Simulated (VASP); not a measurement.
VASP runs on PdIn (space group Pm-3m) share one base input (PBE GGA, plane waves, VASP's PBE PAW potentials (set 64)) and change the settings named in each case.

### INCAR
```
SYSTEM=PdIn
PREC=Accurate; ENCUT=300; LREAL=.False.
LASPH=.True.
EDIFF=1E-6; NELM=100; ALGO=Normal
LMAXMIX=4
ISMEAR=-1; SIGMA=0.1
GGA=PE
ISIF=2
LWAVE=.False.; LCHARG=.False.
```

KPOINTS:
```
Automatic mesh
0
Gamma
8 8 8
0 0 0
```

File POSCAR:
```
PdIn
1
    3.2500000000     0.0000000000     0.0000000000
    0.0000000000     3.2500000000     0.0000000000
    0.0000000000     0.0000000000     3.2500000000
In Pd
1 1
Direct
  0.5000000000   0.5000000000   0.5000000000
  0.0000000000   0.0000000000   0.0000000000
```

POTCAR, in this order: In_d Pd (PBE.64 set). Program: vasp_std.

```csv
change,E(σ→0) (eV/atom),pressure (GPa),−TS (eV)
base run,-4.3584,6.16,-0.0251
GGA = PS,-5.0042,-0.63,-0.0254
"GGA_COMPAT = .FALSE., LNONCOLLINEAR = .TRUE., LSORBIT = .TRUE., MAGMOM = 0.0 0.0 0.0 0.0 0.0 0.0, program vasp_ncl",-4.3918,[?],[?]
KPOINTS 6×6×6 Γ-centred mesh,-4.3417,6.46,-0.0317
```

Question: Complete the blanks.

Answer: 
- GGA_COMPAT = .FALSE., LNONCOLLINEAR = .TRUE., LSORBIT = .TRUE., MAGMOM = 0.0 0.0 0.0 0.0 0.0 0.0, program vasp_ncl, pressure (GPa): 6.09
- GGA_COMPAT = .FALSE., LNONCOLLINEAR = .TRUE., LSORBIT = .TRUE., MAGMOM = 0.0 0.0 0.0 0.0 0.0 0.0, program vasp_ncl, −TS (eV): -0.0253

Energies of different potentials or functionals have different zeros.  Unless said otherwise, spin-orbit coupling is left out, though it shifts the bands of the heavy elements here. At 300 eV the pressure can carry a Pulay error.

Left out are runs that ran out of time, are held back, or changed the cell or the kind of run, fixed moments of cells without a moment, rows past the twelfth, gaps on odd meshes, pressures of charged cells and columns that move by less than the noise.

The structure is a typed PdIn crystal (Pm-3m). The cell was not relaxed at this level.
